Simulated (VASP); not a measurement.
```
CELL_PARAMETERS angstrom
      0.00000     2.61795     2.61795
      2.61795     0.00000     2.61795
      2.61795     2.61795     0.00000
ATOMIC_POSITIONS crystal
  Mg 0.00000 0.00000 0.00000
  S  0.50000 0.50000 0.50000
```

Computed with vdW-DF2, VASP's PBE PAW potentials (set 64) (plane waves; VASP 6.6.1). Run with 520 eV cut-off, 9×9×9 Γ-centred mesh, Gaussian smearing of 0.050 eV, potentials Mg S.

The job: MgS (rock salt), 2 atoms, vdW-DF2, static run, 520 eV, 9×9×9 Γ-centred mesh. Roughly how much core time does it take on a busy server core?

About 20 core-seconds (one run on a shared machine, a rough figure). It had 35 irreducible k-points, 8 bands, up to 981 plane waves and 13 electronic steps.

The compound is MgS in the rock salt structure. This cell is one point of a volume scan, at 0.97 of the reference volume.
